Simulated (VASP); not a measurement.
A convergence study with VASP on NiO (rock salt, AFM-II order): one setting is varied, all else stays as given below, so the limit is that of these other settings. Each run relaxes cell and ions from the cell shown.

```xyz
4
Lattice="4.1800 2.0900 2.0900 2.0900 4.1800 2.0900 2.0900 2.0900 4.1800" Properties=species:S:1:pos:R:3 pbc="T T T"
Ni     0.0000     0.0000     0.0000
Ni     4.1800     4.1800     4.1800
O      2.0900     2.0900     2.0900
O      6.2700     6.2700     6.2700
```
Starting moments (μB, in the order of the record's atoms Ni Ni O O): 2.0 -2.0 0.0 0.0.

Calculation: PBE GGA, VASP's PBE PAW potentials (set 64) (plane waves; VASP). The tightest run used: 700 eV cut-off, 7×7×7 Γ-centred mesh, Gaussian smearing of 0.050 eV, potentials Ni O.

Gaps are read on the run's mesh, which can miss a band edge.

Q: The settings run are 2×2×2 mesh; 3×3×3 mesh; 4×4×4 mesh; 5×5×5 mesh; 6×6×6 mesh; 7×7×7 mesh. From which on does the relaxed volume stay within 0.02 Å³/atom of the tightest run?

A: From 3×3×3 mesh on: it is off by 0.020 there and by no more than 0.02 in any finer run, while 2×2×2 mesh is off by 0.129.
```csv
setting,relaxed volume (Å³/atom),E (eV/atom),gap on the mesh (eV),irreducible k-points,difference judged (Å³/atom)
2×2×2 mesh,9.065,-5.8288,1.423,4,0.129
3×3×3 mesh,9.174,-5.8772,1.342,6,0.020
4×4×4 mesh,9.209,-5.8651,0.957,13,0.015
5×5×5 mesh,9.194,-5.8717,1.006,19,0.000
6×6×6 mesh,9.191,-5.8740,1.008,32,0.003
7×7×7 mesh,9.194,-5.8740,1.040,44,0.000
```

The compound is NiO in the rock salt, AFM-II order structure.
